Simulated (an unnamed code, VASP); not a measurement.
# SnSe2: VASP beside the unnamed code, part 2 of 3

One calculation is typed for both programs; each brings its own data sets. How far apart do they land? The cell is taken from a series of runs on this material, whose earlier steps may have relaxed, scaled, displaced or heated it; both programs get it as it stands.

VASP 6.6.1 and the unnamed code.

So far: The starting structure; the unnamed code: zone-centre phonons, PBE, pair 1.

### Step 3. VASP: zone-centre phonons, PBE, pair 1

Level of this step: PBE; plane waves and PAW (Sn_d, Se) (VASP).

The same cell, functional and mesh now go to VASP, with its own data sets.

Lines of VASP's logs that name or quote its potential files are left out.

INCAR reads:

```
SYSTEM = SnSe2
PREC = Accurate
ENCUT = 500
EDIFF = 1E-08
NELM = 120
ISMEAR = 0
SIGMA = 0.01
LREAL = .FALSE.
ALGO = Normal
GGA = PE
NBANDS = 19
LORBIT = 11
LWAVE = .FALSE.
LCHARG = .FALSE.
ISIF = 2
IBRION = 8
LASPH = .TRUE.
GGA_COMPAT = .FALSE.
EFERMI = MIDGAP
NELMDL = -8
KPAR = 2
```

POSCAR reads:

```
SnSe2
1.0
    4.0617443769      0.0000000000      0.0000000000
   -2.0308721884      3.3500702990      0.0000000000
    0.0000000000      0.0000000000     29.9272000000
Sn Se
1 2
Direct
    0.0000000000      0.0000000000      0.3341441899
    0.3329774607      0.6659549214      0.3864011340
    0.6670225393      0.3340450786      0.2818872458
```

KPOINTS reads:

```
Automatic mesh
0
Gamma
9 9 1
0 0 0
```

PAW data sets: Sn_d and Se (PBE family, release 64).

Launch:

```sh
> mpirun -np 2 vasp_std
```

Numbers of over 12 decimals in the logs are rounded to 6 here.

The program printed:

```text
[banner, memory and clock lines left out]
running    2 mpi-ranks, on    1 nodes
 distrk:  each k-point on    1 cores,    2 groups
 distr:  one band on    1 cores,    1 groups

 POSCAR found type information on POSCAR SnSe
 POSCAR found :  2 types and       3 ions
 LDA part: xc-table for (Slater+PW92), standard interpolation
 POSCAR, INCAR and KPOINTS ok, starting setup
 FFT: planning ... GRIDC
 FFT: planning ... GRID_SOFT
 FFT: planning ... GRID
 WAVECAR not read
 entering main loop
       N       E                     dE             d eps       ncg     rms          rms(c)
DAV:   1     0.172426339207E+03    0.17243E+03   -0.10022E+04  1150   0.969E+02
DAV:   2     0.915383597487E+01   -0.16327E+03   -0.15976E+03  1279   0.212E+02
DAV:   3    -0.115412488706E+02   -0.20695E+02   -0.20644E+02  1190   0.858E+01
DAV:   4    -0.120977543122E+02   -0.55651E+00   -0.55583E+00  1322   0.176E+01
DAV:   5    -0.121094313709E+02   -0.11677E-01   -0.11676E-01  1393   0.262E+00
DAV:   6    -0.121096052924E+02   -0.17392E-03   -0.17392E-03  1304   0.256E-01
DAV:   7    -0.121096121089E+02   -0.68165E-05   -0.68164E-05  1479   0.445E-02
DAV:   8    -0.121096121780E+02   -0.69058E-07   -0.68863E-07  1337   0.447E-03    0.448E+00
DAV:   9    -0.118274713916E+02    0.28214E+00   -0.66467E-01  1446   0.789E+00    0.290E+00
DAV:  10    -0.118148179236E+02    0.12653E-01   -0.22304E-01  1060   0.297E+00    0.566E-01
DAV:  11    -0.118116537425E+02    0.31642E-02   -0.24843E-02  1161   0.152E+00    0.277E-01
DAV:  12    -0.118121807512E+02   -0.52701E-03   -0.24123E-03  1082   0.331E-01    0.656E-02
DAV:  13    -0.118122038903E+02   -0.23139E-04   -0.12455E-04  1464   0.101E-01    0.308E-02
DAV:  14    -0.118122590848E+02   -0.55195E-04   -0.74849E-05  1049   0.454E-02    0.775E-03
[...]
DAV:  21    -0.118123729367E+02   -0.21289E-05   -0.21501E-08  1055   0.751E-04    0.218E-04
DAV:  22    -0.118123745488E+02   -0.16121E-05   -0.27647E-08   993   0.474E-04    0.274E-04
DAV:  23    -0.118123748749E+02   -0.32611E-06   -0.45169E-09  1050   0.313E-04    0.156E-04
DAV:  24    -0.118123752948E+02   -0.41990E-06   -0.17408E-09   929   0.191E-04    0.528E-05
DAV:  25    -0.118123754303E+02   -0.13543E-06    0.11374E-09  1057   0.964E-05    0.326E-05
DAV:  26    -0.118123755483E+02   -0.11800E-06    0.71818E-10   890   0.854E-05    0.328E-05
DAV:  27    -0.118123755681E+02   -0.19873E-07    0.18281E-09   987   0.409E-05    0.619E-06
DAV:  28    -0.118123755729E+02   -0.47330E-08    0.19185E-09   838   0.304E-05
   1 F= -.11812376E+02 E0= -.11812376E+02  d E =0.000000E+00
 Linear response reoptimize wavefunctions to high precision
DAV:   1    -0.118123755753E+02   -0.24793E-08    0.19332E-09   936   0.164E-05
DAV:   2    -0.118123755754E+02   -0.41837E-10    0.19284E-09   675   0.777E-06
DAV:   3    -0.118123755753E+02    0.40018E-10    0.19394E-09   664   0.490E-06
 Linear response DOF=           6
 Linear response progress:
  Degree of freedom:   1/  6
       N       E                     dE             d eps       ncg     rms          rms(c)
RMM:   1    -0.209867491184E+00   -0.20987E+00    0.65992E-01  1139   0.126E+01
RMM:   2    -0.215102910944E+00   -0.52354E-02   -0.14169E-02  1709   0.859E-01    0.745E-02
RMM:   3    -0.214939496066E+00    0.16341E-03   -0.12310E-03  1844   0.239E-01    0.390E-02
RMM:   4    -0.214678402259E+00    0.26109E-03   -0.13263E-04  1882   0.808E-02    0.201E-02
RMM:   5    -0.214533918325E+00    0.14448E-03   -0.24390E-05  1827   0.352E-02    0.555E-03
RMM:   6    -0.214528483794E+00    0.54345E-05   -0.31664E-06  2040   0.131E-02    0.262E-03
RMM:   7    -0.214538043830E+00   -0.95600E-05   -0.46970E-07  1970   0.503E-03    0.534E-04
RMM:   8    -0.214537205498E+00    0.83833E-06   -0.35153E-08  2057   0.198E-03    0.241E-04
RMM:   9    -0.214538962220E+00   -0.17567E-05    0.78605E-08  1969   0.875E-04    0.191E-05
RMM:  10    -0.214539160463E+00   -0.19824E-06   -0.14695E-08  2144   0.393E-04    0.166E-05
RMM:  11    -0.214539264346E+00   -0.10388E-06    0.94411E-08  2087   0.197E-04    0.122E-05
RMM:  12    -0.214539303553E+00   -0.39206E-07    0.53316E-08  2064   0.111E-04    0.457E-06
RMM:  13    -0.214539311808E+00   -0.82557E-08    0.25276E-08  2129   0.694E-05    0.134E-06
 first order change of Fermi-energy   0.87192E-04
 force on displaced ion       1 direction 1 :  -3.325   0.000   0.000
 Linear response progress:
  Degree of freedom:   2/  6
       N       E                     dE             d eps       ncg     rms          rms(c)
RMM:   1    -0.209430505670E+00   -0.20943E+00    0.67727E-01  1144   0.128E+01
RMM:   2    -0.214613676160E+00   -0.51832E-02   -0.14522E-02  1700   0.881E-01    0.763E-02
RMM:   3    -0.214460611365E+00    0.15306E-03   -0.12813E-03  1867   0.244E-01    0.403E-02
RMM:   4    -0.214197328954E+00    0.26328E-03   -0.12996E-04  1919   0.809E-02    0.206E-02
RMM:   5    -0.214060542664E+00    0.13679E-03   -0.23896E-05  1911   0.345E-02    0.659E-03
RMM:   6    -0.214048186145E+00    0.12357E-04   -0.33491E-06  2059   0.134E-02    0.313E-03
RMM:   7    -0.214057138423E+00   -0.89523E-05   -0.52951E-07  2005   0.534E-03    0.395E-04
RMM:   8    -0.214058134710E+00   -0.99629E-06   -0.62135E-08  2119   0.207E-03    0.133E-04
RMM:   9    -0.214059659146E+00   -0.15244E-05   -0.23509E-08  1992   0.909E-04    0.823E-05
[...]
RMM:   4    -0.237250154262E+00    0.54015E-03   -0.26154E-04  1893   0.104E-01    0.387E-02
RMM:   5    -0.236722553497E+00    0.52760E-03   -0.17859E-04  1877   0.750E-02    0.117E-02
RMM:   6    -0.236664404227E+00    0.58149E-04   -0.31829E-05  1993   0.300E-02    0.587E-03
RMM:   7    -0.236734319587E+00   -0.69915E-04   -0.13914E-05  1943   0.125E-02    0.144E-03
RMM:   8    -0.236721685594E+00    0.12634E-04   -0.38241E-06  1966   0.563E-03    0.110E-03
RMM:   9    -0.236733764648E+00   -0.12079E-04   -0.15875E-06  1947   0.254E-03    0.155E-04
RMM:  10    -0.236734737844E+00   -0.97320E-06    0.98281E-07  2074   0.108E-03    0.125E-04
RMM:  11    -0.236737894910E+00   -0.31571E-05    0.14668E-07  1900   0.975E-04    0.183E-04
RMM:  12    -0.236737211552E+00    0.68336E-06   -0.13733E-07  2049   0.364E-04    0.148E-04
RMM:  13    -0.236735396126E+00    0.18154E-05    0.41708E-07  1938   0.331E-04    0.424E-05
RMM:  14    -0.236735249140E+00    0.14699E-06    0.10932E-07  2036   0.136E-04    0.212E-05
RMM:  15    -0.236735036530E+00    0.21261E-06   -0.24212E-08  1923   0.865E-05    0.151E-05
RMM:  16    -0.236735054891E+00   -0.18361E-07   -0.52749E-07  2074   0.466E-05    0.804E-06
RMM:  17    -0.236735154361E+00   -0.99470E-07   -0.11977E-07  1926   0.434E-05    0.371E-06
RMM:  18    -0.236735160383E+00   -0.60220E-08   -0.52499E-07  1971   0.231E-05    0.182E-06
RMM:  19    -0.236735131095E+00    0.29288E-07   -0.30237E-08  1894   0.237E-05    0.179E-06
RMM:  20    -0.236735131989E+00   -0.89415E-09   -0.12511E-07  1826   0.153E-05    0.842E-07
RMM:  21    -0.236735122208E+00    0.97809E-08   -0.32463E-08  1778   0.152E-05    0.607E-07
 first order change of Fermi-energy   0.76496E-03
 force on displaced ion       1 direction 3 :  -0.000  -1.063 -13.972
 Linear response progress:
  Degree of freedom:   4/  6
       N       E                     dE             d eps       ncg     rms          rms(c)
RMM:   1    -0.803334161813E-01   -0.80333E-01    0.69060E-02  3603   0.137E+00
RMM:   2    -0.799557299200E-01    0.37769E-03   -0.23850E-03  2638   0.251E-01    0.850E-02
RMM:   3    -0.801483094674E-01   -0.19258E-03   -0.17276E-04  2935   0.747E-02    0.452E-02
RMM:   4    -0.804426576876E-01   -0.29435E-03   -0.64055E-05  3023   0.474E-02    0.738E-03
RMM:   5    -0.804589524048E-01   -0.16295E-04   -0.55994E-06  3194   0.154E-02    0.334E-03
RMM:   6    -0.804525075507E-01    0.64449E-05   -0.42038E-07  3215   0.382E-03    0.135E-03
RMM:   7    -0.804579179917E-01   -0.54104E-05   -0.71001E-08  3173   0.156E-03    0.388E-04
RMM:   8    -0.804595906928E-01   -0.16727E-05    0.54631E-08  3219   0.532E-04    0.759E-05
RMM:   9    -0.804593089316E-01    0.28176E-06   -0.11894E-08  3314   0.200E-04    0.147E-05
RMM:  10    -0.804593584450E-01   -0.49513E-07   -0.53400E-08  3481   0.759E-05    0.888E-06
RMM:  11    -0.804593894185E-01   -0.30973E-07    0.41041E-08  3206   0.406E-05    0.350E-06
RMM:  12    -0.804594012973E-01   -0.11879E-07    0.58282E-08  3527   0.246E-05    0.997E-07
RMM:  13    -0.804594014977E-01   -0.20040E-09   -0.15270E-08  2668   0.191E-05    0.442E-07
 first order change of Fermi-energy  -0.12142E-03
 force on displaced ion       2 direction 1 :  -2.340  -0.004   0.000
 Linear response progress:
  Degree of freedom:   5/  6
       N       E                     dE             d eps       ncg     rms          rms(c)
RMM:   1    -0.795251828233E-01   -0.79525E-01    0.67275E-02  2187   0.140E+00
RMM:   2    -0.791212032394E-01    0.40398E-03   -0.23442E-03  1627   0.257E-01    0.865E-02
RMM:   3    -0.793366235769E-01   -0.21542E-03   -0.17741E-04  1810   0.768E-02    0.459E-02
RMM:   4    -0.796464276323E-01   -0.30980E-03   -0.61382E-05  1852   0.463E-02    0.730E-03
RMM:   5    -0.796631855040E-01   -0.16758E-04   -0.54514E-06  1953   0.144E-02    0.362E-03
RMM:   6    -0.796564930587E-01    0.66924E-05   -0.56410E-07  1944   0.423E-03    0.125E-03
RMM:   7    -0.796613594052E-01   -0.48663E-05   -0.54910E-08  1955   0.142E-03    0.460E-04
RMM:   8    -0.796637150693E-01   -0.23557E-05   -0.28073E-08  1945   0.539E-04    0.145E-04
RMM:   9    -0.796641388375E-01   -0.42377E-06   -0.10846E-08  1978   0.212E-04    0.383E-05
RMM:  10    -0.796639754598E-01    0.16338E-06   -0.19494E-08  2033   0.109E-04    0.129E-05
RMM:  11    -0.796640479711E-01   -0.72511E-07   -0.11268E-07  2059   0.597E-05    0.118E-05
RMM:  12    -0.796640734464E-01   -0.25475E-07   -0.87635E-08  1983   0.567E-05    0.508E-06
RMM:  13    -0.796640608709E-01    0.12576E-07    0.15916E-08  2067   0.390E-05    0.387E-06
RMM:  14    -0.796640495260E-01    0.11345E-07   -0.10608E-08  1907   0.322E-05    0.220E-06
RMM:  15    -0.796640467037E-01    0.28222E-08   -0.25707E-08  1948   0.228E-05    0.100E-06
 first order change of Fermi-energy  -0.26796E+00
 force on displaced ion       2 direction 2 :  -0.000  -2.857  -0.383
 Linear response progress:
  Degree of freedom:   6/  6
       N       E                     dE             d eps       ncg     rms          rms(c)
RMM:   1    -0.113142016861E+00   -0.11314E+00    0.65979E-02  2192   0.144E+00
RMM:   2    -0.111578504710E+00    0.15635E-02   -0.22408E-03  1683   0.241E-01    0.875E-02
RMM:   3    -0.111379844990E+00    0.19866E-03   -0.25943E-04  1851   0.872E-02    0.411E-02
RMM:   4    -0.111330895118E+00    0.48950E-04   -0.55460E-05  1881   0.403E-02    0.224E-02
RMM:   5    -0.111325045095E+00    0.58500E-05   -0.26856E-05  1868   0.279E-02    0.788E-03
RMM:   6    -0.111320218818E+00    0.48263E-05   -0.21616E-06  1933   0.867E-03    0.333E-03
RMM:   7    -0.111318265290E+00    0.19535E-05   -0.41084E-07  1895   0.364E-03    0.582E-04
RMM:   8    -0.111320057846E+00   -0.17926E-05   -0.14898E-08  1838   0.140E-03    0.260E-04
RMM:   9    -0.111321728159E+00   -0.16703E-05   -0.41017E-08  1897   0.761E-04    0.149E-04
RMM:  10    -0.111323303752E+00   -0.15756E-05   -0.20971E-07  1828   0.616E-04    0.777E-05
RMM:  11    -0.111324458964E+00   -0.11552E-05   -0.63619E-07  1992   0.409E-04    0.487E-05
RMM:  12    -0.111325098298E+00   -0.63933E-06   -0.33633E-07  1989   0.253E-04    0.279E-05
RMM:  13    -0.111325040984E+00    0.57314E-07   -0.18609E-08  2100   0.974E-05    0.144E-05
RMM:  14    -0.111325048023E+00   -0.70394E-08   -0.10045E-07  1897   0.107E-04    0.777E-06
RMM:  15    -0.111325057932E+00   -0.99093E-08    0.66059E-08  2032   0.496E-05    0.500E-06
 first order change of Fermi-energy   0.94981E-01
 force on displaced ion       2 direction 3 :  -0.000  -0.388  -7.582
 Linear response finished
```

From OUTCAR (step 3):

```text
ion  position               nearest neighbor table
   1  0.000  0.000  0.334-   2 2.72   3 2.72   3 2.80   2 2.80   3 2.80   2 2.80
   2  0.333  0.666  0.386-   1 2.72   1 2.80   1 2.80
   3  0.667  0.334  0.282-   1 2.72   1 2.80   1 2.80

  LATTYP: Found a base centered orthorhombic cell.
 ALAT       =     4.0617443769
 B/A-ratio  =     1.6495721976
 C/A-ratio  =     7.3680658414

 Subroutine GETGRP returns: Found  4 space group operations
 (whereof  2 operations were pure point group operations)

The static configuration has the point symmetry C_1h.
 The point group associated with its full space group is C_2h.

 Found     25 irreducible k-points:

   k-points           NKPTS =     25   k-points in BZ     NKDIM =     25   number of bands    NBANDS=     19

   dimension x,y,z NGX =    30 NGY =   30 NGZ =  224
   dimension x,y,z NGXF=    60 NGYF=   60 NGZF=  448

   ENCUT  =  500.0 eV  36.75 Ry    6.06 a.u.   7.41  7.14 54.56*2*pi/ulx,y,z

   NELECT =      26.0000    total number of electrons

 k-points in reciprocal lattice and weights: Automatic mesh
   0.00000000  0.00000000  0.00000000       0.012
   0.11111111 -0.00000000  0.00000000       0.049
   0.22222222  0.00000000  0.00000000       0.049
   0.33333333 -0.00000000  0.00000000       0.049
   0.44444444  0.00000000  0.00000000       0.049
   0.00000000  0.11111111  0.00000000       0.025
   0.11111111  0.11111111  0.00000000       0.049
   0.22222222  0.11111111  0.00000000       0.049
   0.33333333  0.11111111  0.00000000       0.049
[...]
0.00000000  0.44444444  0.00000000       0.025
   0.11111111  0.44444444  0.00000000       0.025

 average (electrostatic) potential at core
       1-110.9488       2 -61.5373       3 -61.5373

  Total       -1.9948147     -0.5571264      0.0252996     -0.0000000      0.0008760      0.0000000
  in kB       -7.8483894     -2.1919554      0.0995384     -0.0000000      0.0034465      0.0000000
  external PRESSURE =      -3.3136021 kB  Pullay stress =       0.0000000 kB

  energy-cutoff  :      500.00
  volume of cell :      407.22
      direct lattice vectors                 reciprocal lattice vectors
     4.061744377  0.000000000  0.000000000     0.246199639  0.149250599  0.000000000
    -2.030872188  3.350070299  0.000000000     0.000000000  0.298501199  0.000000000
     0.000000000  0.000000000 29.927200000     0.000000000  0.000000000  0.033414419

 POSITION                                       TOTAL-FORCE (eV/Angst)
 -----------------------------------------------------------------------------------
      0.00000      0.00000     10.00000         0.000000      0.000000      0.000000
      0.00000      2.23100     11.56390         0.000000      0.000153      0.011673
      2.03087      1.11907      8.43610        -0.000000     -0.000153     -0.011673
 -----------------------------------------------------------------------------------
    total drift:                                0.000000     -0.000002     -0.000007

 Eigenvectors and eigenvalues of the dynamical matrix
 ----------------------------------------------------

   1 f  =    7.129312 THz    44.794787 2PiTHz  237.808243 cm-1    29.484451 meV
             X         Y         Z           dx          dy          dz
      0.000000  0.000000 10.000000    -0.000000   -0.087746   -0.750511
      0.000000  2.230996 11.563904     0.000000    0.053714    0.460034
      2.030872  1.119074  8.436096     0.000000    0.053714    0.460034

   2 f  =    5.035876 THz    31.641345 2PiTHz  167.978756 cm-1    20.826702 meV
             X         Y         Z           dx          dy          dz
      0.000000  0.000000 10.000000    -0.000000   -0.000000    0.000000
      0.000000  2.230996 11.563904     0.000000    0.034022    0.706288
      2.030872  1.119074  8.436096    -0.000000   -0.034022   -0.706288

   3 f  =    4.193049 THz    26.345704 2PiTHz  139.865059 cm-1    17.341049 meV
             X         Y         Z           dx          dy          dz
      0.000000  0.000000 10.000000     0.000000    0.750244   -0.087780
      0.000000  2.230996 11.563904    -0.000000   -0.460252    0.053687
      2.030872  1.119074  8.436096    -0.000000   -0.460252    0.053687

   4 f  =    3.472505 THz    21.818395 2PiTHz  115.830315 cm-1    14.361122 meV
             X         Y         Z           dx          dy          dz
      0.000000  0.000000 10.000000    -0.753483    0.000000   -0.000000
      0.000000  2.230996 11.563904     0.464900   -0.000000    0.000000
      2.030872  1.119074  8.436096     0.464900   -0.000000    0.000000

   5 f  =    3.147463 THz    19.776094 2PiTHz  104.988067 cm-1    13.016856 meV
             X         Y         Z           dx          dy          dz
      0.000000  0.000000 10.000000    -0.000000    0.000000   -0.000000
      0.000000  2.230996 11.563904    -0.000000   -0.706288    0.034022
      2.030872  1.119074  8.436096     0.000000    0.706288   -0.034022

   6 f  =    3.045605 THz    19.136101 2PiTHz  101.590452 cm-1    12.595605 meV
             X         Y         Z           dx          dy          dz
      0.000000  0.000000 10.000000    -0.000000    0.000000   -0.000000
      0.000000  2.230996 11.563904     0.707107   -0.000000    0.000000
      2.030872  1.119074  8.436096    -0.707107    0.000000   -0.000000

   7 f/i=    0.000290 THz     0.001820 2PiTHz    0.009660 cm-1     0.001198 meV
             X         Y         Z           dx          dy          dz
      0.000000  0.000000 10.000000    -0.000000    0.316471   -0.573556
      0.000000  2.230996 11.563904    -0.000000    0.258062   -0.467807
      2.030872  1.119074  8.436096    -0.000000    0.258062   -0.467807

   8 f/i=    0.001676 THz     0.010530 2PiTHz    0.055904 cm-1     0.006931 meV
             X         Y         Z           dx          dy          dz
      0.000000  0.000000 10.000000    -0.000000   -0.573829   -0.316324
      0.000000  2.230996 11.563904    -0.000000   -0.467640   -0.258152
      2.030872  1.119074  8.436096    -0.000000   -0.467640   -0.258152

   9 f/i=    0.010991 THz     0.069057 2PiTHz    0.366612 cm-1     0.045454 meV
             X         Y         Z           dx          dy          dz
      0.000000  0.000000 10.000000     0.657468   -0.000000   -0.000000
      0.000000  2.230996 11.563904     0.532793   -0.000000   -0.000000
      2.030872  1.119074  8.436096     0.532793   -0.000000   -0.000000

 ELASTIC MODULI CONTR FROM IONIC RELAXATION (kBar)
 Direction    XX          YY          ZZ          XY          YZ          ZX
 --------------------------------------------------------------------------------
 XX         -30.4982    -29.7647    -67.4655     -0.0000     -8.8161     -0.0000
 YY         -29.7647    -29.0726    -66.2163     -0.0000     -7.6460     -0.0000
 ZZ         -67.4655    -66.2163   -155.0934     -0.0000     -4.4917     -0.0000
 XY          -0.0000     -0.0000     -0.0000     -1.7749     -0.0000    -10.7230
 YZ          -8.8161     -7.6460     -4.4917     -0.0000    -41.0514     -0.0000
 ZX          -0.0000     -0.0000     -0.0000    -10.7230     -0.0000    -64.7820
 --------------------------------------------------------------------------------
```

### Step 4. Comparison

Known differences besides the potentials themselves: fixed occupations in the unnamed code, narrow Gaussian smearing in VASP; the unnamed code cuts the interaction across the vacuum, VASP repeats the sheet without a dipole correction; the data sets hold 46 valence electrons in the unnamed code (on its PAW soft_1 files) and 26 in VASP; the cutoff is 420 eV in the unnamed code and 500 eV in VASP. Total energies have different zeros and are not compared.

Both answers:

```
             quantity  unnamed  VASP  difference
optical mode 1 (cm⁻¹)   101.1  101.6     -0.48 %
optical mode 2 (cm⁻¹)   104.9  105.0     -0.08 %
optical mode 3 (cm⁻¹)   115.7  115.8     -0.14 %
optical mode 4 (cm⁻¹)   139.8  139.9     -0.07 %
optical mode 5 (cm⁻¹)   167.9  168.0     -0.07 %
optical mode 6 (cm⁻¹)   237.2  237.8     -0.24 %
```

Modes are paired by rising frequency, not by their patterns, so a pair may set unlike modes beside each other; they are those without the splitting of longitudinal modes. Where the cell holds vacuum, a pressure given here is an average over it and none of the material.

(Part 2 of 3 ends here.)

[Lines on the potential files, build, host, timing and source positions are cut from VASP's logs without a mark.]

[Logs are printed without paths, hosts, clocks, repeated set-up lines and the standing remarks that a program may print on its own settings, such as how far it seeks lower states.]

[Hosts, paths, dates, database ids (printed as entryN), source tags and the programs' standing remarks are cut or masked in the printed files.]

[VASP runs that did not converge can be left out without a line of their own.]
